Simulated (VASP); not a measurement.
A convergence study with VASP on Hf (hcp): one setting is varied, all else stays as given below, so the limit is that of these other settings. The cell's lengths are 1 % over those of the tabulated start and one atom is moved, so it is off equilibrium.

```
CELL_PARAMETERS angstrom
      1.61095    -2.79025     0.00000
      1.61095     2.79025     0.00000
      0.00000     0.00000     5.10050
ATOMIC_POSITIONS crystal
  Hf 0.33333 0.66667 0.25000
  Hf 0.68548 0.35214 0.75000
```

Computed with PBE GGA, VASP's PBE PAW potentials (set 64) (plane waves; VASP). The tightest run used: 1000 eV cut-off, 15×15×8 Γ-centred mesh, first-order Methfessel-Paxton smearing of 0.10 eV, potentials Hf_pv.

```csv
setting,E (eV/atom),pressure (GPa),largest force (eV/Å),plane waves
ENCUT = 150,-9.6895,-35.92,0.137,214
ENCUT = 200,-9.8902,-4.76,0.124,308
ENCUT = 250,-9.9128,-2.83,0.130,426
```

These are the cheaper rows. Estimate the results at ENCUT = 1000, and how far the last row shown lies from them.

| quantity | tightest run | last row shown is off by |
|---|---|---|
| E (eV/atom) | -9.9202 | 0.0075 |
| pressure (GPa) | -2.22 | -0.62 |
| largest force (eV/Å) | 0.130 | 0.001 |

Left out are rungs that failed or repeat a setting and relaxations that didn't move; long series are thinned to 24 rows.

The compound is Hf in the hcp structure. The cell was not relaxed at this level, it is distorted from the ideal structure.
